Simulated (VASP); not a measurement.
A cell of YN (rock salt) near equilibrium:

```
CELL_PARAMETERS angstrom
      0.00000     2.45244     2.45244
      2.45244     0.00000     2.45244
      2.45244     2.45244     0.00000
ATOMIC_POSITIONS crystal
  Y  0.00000 0.00000 0.00000
  N  0.50000 0.50000 0.50000
```

These are PBE GGA, VASP's PBE PAW potentials (set 64) (plane waves; VASP 6.6.1) values and carry that method's errors.

```
run               ΔE (meV/atom)    σxx    σyy    σzz  largest shear component, with its sign (GPa)  largest force (eV/Å)  gap (eV)
----------------  -------------  -----  -----  -----  --------------------------------------------  --------------------  --------
as it is                    0.0  -0.11  -0.11  -0.11                                          0.00                 0.000      0.20
after one change           19.4  -9.89  -3.13  -3.13                                          0.00                 0.000      0.19
```
Stress is in GPa, positive when the cell is compressed; gaps are those on the k-mesh, and 0.00 means metallic.

Problem. Which change was made?
A) shear strain γ_xz = -4.0 %
B) uniaxial strain of +4.0 % along x
C) uniaxial strain of +1.5 % along z
D) isotropic strain of +0.5 %

Solution. B, uniaxial strain of +4.0 % along x

The compound is YN in the rock salt structure.
